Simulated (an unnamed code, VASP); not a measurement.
# Cross-check of MoS2 between VASP and the unnamed code, part 2 of 2

Wanted: the spread between two codes on one cell, functional and k mesh. Of the first pair: The structure shown is the start of the unnamed-code relaxation below; VASP solves that cell, so the two are compared at the walk's first step.

VASP 6.6.1 and the unnamed code.

So far: Starting point; the unnamed code: relaxation, PBE; VASP: single point, PBE, start cell, pair 1.

### 3. VASP: single point, PBE, start cell, pair 1 (continued)

Level of this step: PBE, no spin polarisation; plane waves and PAW (Mo_sv, S) (VASP).

Numbers of over 12 decimals in the logs are rounded to 6 here.

Parts of OUTCAR (step 3):

```text
ion  position               nearest neighbor table
   1  0.333  0.667  0.500-   2 2.62   3 2.62   2 2.62   3 2.62   2 2.62   3 2.62
   2  0.667  0.333  0.550-   1 2.62   1 2.62   1 2.62
   3  0.667  0.333  0.450-   1 2.62   1 2.62   1 2.62

  LATTYP: Found a hexagonal cell.
 ALAT       =     3.4681850000
 C/A-ratio  =     9.8033986076

 Subroutine GETGRP returns: Found 12 space group operations
 (whereof 12 operations were pure point group operations)

The static configuration has the point symmetry D_3h.

 Found     12 irreducible k-points:

   k-points           NKPTS =     12   k-points in BZ     NKDIM =     12   number of bands    NBANDS=     19

   dimension x,y,z NGX =    24 NGY =   24 NGZ =  224
   dimension x,y,z NGXF=    48 NGYF=   48 NGZF=  448

   ENCUT  =  400.0 eV  29.40 Ry    5.42 a.u.   5.66  5.66 55.45*2*pi/ulx,y,z

   NELECT =      26.0000    total number of electrons

 k-points in reciprocal lattice and weights: Automatic mesh
   0.00000000  0.00000000  0.00000000       0.012
   0.11111111  0.00000000  0.00000000       0.074
   0.22222222 -0.00000000  0.00000000       0.074
   0.33333333  0.00000000  0.00000000       0.074
   0.44444444 -0.00000000  0.00000000       0.074
   0.11111111  0.11111111  0.00000000       0.074
   0.22222222  0.11111111  0.00000000       0.148
   0.33333333  0.11111111  0.00000000       0.148
   0.44444444  0.11111111  0.00000000       0.074
   0.22222222  0.22222222  0.00000000       0.074
   0.33333333  0.22222222  0.00000000       0.148
   0.33333333  0.33333333  0.00000000       0.025

 dipolmoment           0.000000      0.000000      0.000000 electrons x Angstroem

 average (electrostatic) potential at core
       1 -86.1884       2 -95.2737       3 -95.2737

 E-fermi :  -3.4684

 k-point     1 :       0.0000    0.0000    0.0000
  band No.  band energies     occupation
    ...
      9      -6.0711      2.00000
     10      -5.4938      2.00000
     11      -5.3221      2.00000
     12      -5.3221      2.00000
     13      -4.0087      2.00000
     14      -2.0604      0.00000
     15      -2.0604      0.00000
     16      -2.0385      0.00000
     17      -2.0385      0.00000
     18       0.5561      0.00000
    ...

 k-point     2 :       0.1111    0.0000    0.0000
  band No.  band energies     occupation
    ...
      9      -5.9775      2.00000
     10      -5.9535      2.00000
     11      -5.5149      2.00000
     12      -5.0817      2.00000
     13      -4.1233      2.00000
     14      -2.2607      0.00000
     15      -2.2030      0.00000
     16      -2.1532      0.00000
     17      -1.8725      0.00000
     18       1.0728      0.00000
    ...

 k-point     3 :       0.2222   -0.0000    0.0000
  band No.  band energies     occupation
    ...
      9      -6.6288      2.00000
     10      -5.9192      2.00000
     11      -5.6511      2.00000
     12      -5.2292      2.00000
     13      -4.4722      2.00000
     14      -2.4321      0.00000
     15      -2.3877      0.00000
     16      -2.0848      0.00000
     17      -1.4996      0.00000
     18       1.9079      0.00000
    ...

  Total       -8.7264369     -8.7264351     -9.3518556     -0.0000015      0.0000000      0.0000000
  in kB      -39.4760347    -39.4760265    -42.3052594     -0.0000066      0.0000000      0.0000000
  external PRESSURE =     -40.4191069 kB  Pullay stress =       0.0000000 kB

  energy-cutoff  :      400.00
  volume of cell :      354.17
      direct lattice vectors                 reciprocal lattice vectors
     3.468185000  0.000000000  0.000000000     0.288335253  0.166470405  0.000000000
    -1.734092000  3.003536000  0.000000000     0.000000000  0.332940907  0.000000000
     0.000000000  0.000000000 34.000000000     0.000000000  0.000000000  0.029411765

 POSITION                                       TOTAL-FORCE (eV/Angst)
 -----------------------------------------------------------------------------------
     -0.00000      2.00236     17.00000        -0.000000     -0.000000      0.000000
      1.73409      1.00118     18.69313         0.000000      0.000000     -2.729294
      1.73409      1.00118     15.30687         0.000000      0.000000      2.729294
 -----------------------------------------------------------------------------------
    total drift:                                0.000987      0.000987     -0.000000

  FREE ENERGIE OF THE ION-ELECTRON SYSTEM (eV)
  ---------------------------------------------------
  free  energy   TOTEN  =       -20.6156519564 eV

  energy  without entropy=      -20.6156519564  energy(sigma->0) =      -20.61565196

 vacuum level on the upper side and lower side of the slab         1.969         1.969

 total charge
# of ion       s       p       d       tot
------------------------------------------
    1        2.228   6.121   3.620  11.969
    2        1.366   2.229   0.000   3.595
    3        1.366   2.229   0.000   3.595
--------------------------------------------------
tot          4.960  10.579   3.620  19.160

[... 3 further parts left out ...]
```

This run has no spin polarisation, so a moment on Mo, if there is one, isn't seen.

### 4. Differences

Known differences besides the potentials themselves: the unnamed code cuts the interaction across the vacuum, VASP repeats the sheet with a dipole correction (LDIPOL); the cutoff is 420 eV in the unnamed code and 400 eV in VASP. Total energies have different zeros and are not compared.

Forces (eV/Å; atoms numbered as in POSCAR):

```
atom       unnamed x, y, z          VASP x, y, z
 Mo1   0.000, 0.000, 0.000   0.000, 0.000, 0.000
  S2  0.000, 0.000, -2.728  0.000, 0.000, -2.729
  S3   0.000, 0.000, 2.728   0.000, 0.000, 2.729
```

The forces differ by 0.8 meV/Å r.m.s., which is 0.1 % of the r.m.s. force of 1.287 eV/Å (both taken over all components). Where the cell holds vacuum, a pressure given here is an average over it and none of the material.

### 5. The unnamed code: relaxation, PBE

This run makes the geometry at which the two programs are then compared.

The structure compared here is the end of the unnamed-code relaxation.

This is the run of step 2 again, met here at its other cell.

### 6. VASP: single point, PBE, relaxed cell, pair 2

The same cell, functional, mesh and smearing now go to VASP, with its own data sets.

INCAR reads:

```
SYSTEM = MoS2
PREC = Accurate
ENCUT = 400
EDIFF = 1E-06
NELM = 120
ISMEAR = -1
SIGMA = 0.02
LREAL = .FALSE.
ALGO = Normal
GGA = PE
NBANDS = 19
LASPH = .TRUE.
LORBIT = 11
LWAVE = .FALSE.
LCHARG = .FALSE.
ISIF = 2
LDIPOL = .TRUE.
IDIPOL = 3
DIPOL = 0.5 0.5 0.5
LVHAR = .TRUE.
GGA_COMPAT = .FALSE.
EFERMI = MIDGAP
NELMDL = -8
```

POSCAR reads:

```
MoS2
1.0
    3.1845368756      0.0000000000      0.0000000000
   -1.5922684378      2.7578898336      0.0000000000
    0.0000000000      0.0000000000     34.0000000000
Mo S
1 2
Direct
    0.3333333333      0.6666666667      0.5000000000
    0.6666666666      0.3333333334      0.5459580052
    0.6666666666      0.3333333334      0.4540419948
```

KPOINTS reads:

```
Automatic mesh
0
Gamma
9 9 1
0 0 0
```

Potentials, in the order of the species: Mo_sv and S (PBE family, release 64).

Started as:

```bash
mpirun -np 1 vasp_std
```

The log of the run:

```text
[... set-up lines as in an earlier step ...]
 entering main loop
       N       E                     dE             d eps       ncg     rms          rms(c)
DAV:   1     0.134402940261E+03    0.13440E+03   -0.11422E+04   648   0.814E+02
DAV:   2    -0.949491060531E+01   -0.14390E+03   -0.13891E+03   624   0.189E+02
DAV:   3    -0.232229820214E+02   -0.13728E+02   -0.13679E+02   649   0.548E+01
DAV:   4    -0.233729100168E+02   -0.14993E+00   -0.14927E+00   634   0.664E+00
[...]
DAV:  23    -0.218492480674E+02   -0.11987E-04   -0.36624E-07   379   0.168E-03    0.442E-04
DAV:  24    -0.218492513352E+02   -0.32678E-05   -0.92489E-08   411   0.851E-04    0.204E-04
DAV:  25    -0.218492521524E+02   -0.81727E-06   -0.99236E-09   306   0.356E-04
   1 F= -.21849252E+02 E0= -.21849252E+02  d E =-.321210E-19
```

Parts of OUTCAR (step 6):

```text
  Total       -0.1198915     -0.1198915     -0.1393721      0.0000000     -0.0000000      0.0000000
  in kB       -0.6432750     -0.6432750     -0.7477978      0.0000000     -0.0000000      0.0000000
  external PRESSURE =      -0.6781159 kB  Pullay stress =       0.0000000 kB

 POSITION                                       TOTAL-FORCE (eV/Angst)
 -----------------------------------------------------------------------------------
     -0.00000      1.83859     17.00000         0.000000      0.000000      0.000000
      1.59227      0.91930     18.56257        -0.000000      0.000000     -0.004796
      1.59227      0.91930     15.43743        -0.000000     -0.000000      0.004796
 -----------------------------------------------------------------------------------
    total drift:                                0.000001     -0.000000     -0.000000

  FREE ENERGIE OF THE ION-ELECTRON SYSTEM (eV)
  ---------------------------------------------------
  free  energy   TOTEN  =       -21.8492521524 eV

  energy  without entropy=      -21.8492521524  energy(sigma->0) =      -21.84925215

[... 1 part as in an earlier step ...]

[... 2 further parts left out ...]
[key lines of the parts left out:]
E-fermi :  -2.7987
```

### 7. Side by side

The two programs side by side:

```
              quantity  unnamed  VASP  difference
gap on the k mesh (eV)   1.656  1.668      -0.012
```

The largest component of a force difference here is 8 meV/Å. A gap on the mesh is an upper bound, since the band edges may lie between its points. Where the cell holds vacuum, a pressure given here is an average over it and none of the material.

### 8. What came out

```
r.m.s. force difference (single point, PBE, start cell, pair 1)           : 0.061 % of the r.m.s. force
difference in gap on the k mesh (single point, PBE, relaxed cell, pair 2) : -0.012 eV
```

The difference in gap on the k mesh is -0.012 eV (single point, PBE, relaxed cell, pair 2), within the 0.08 eV picked in this series as the mark of a large difference. Such differences can come from data sets, numerical settings and the points named under the comparisons, not from the functional's error against experiment.

[Lines on the potential files, build, host, timing and source positions are cut from VASP's logs without a mark.]

[Logs are printed without paths, hosts, clocks, repeated set-up lines and the standing remarks that a program may print on its own settings, such as how far it seeks lower states.]

[Hosts, paths, dates, database ids (printed as entryN), source tags and the programs' standing remarks are cut or masked in the printed files.]

[VASP runs that did not converge can be left out without a line of their own.]
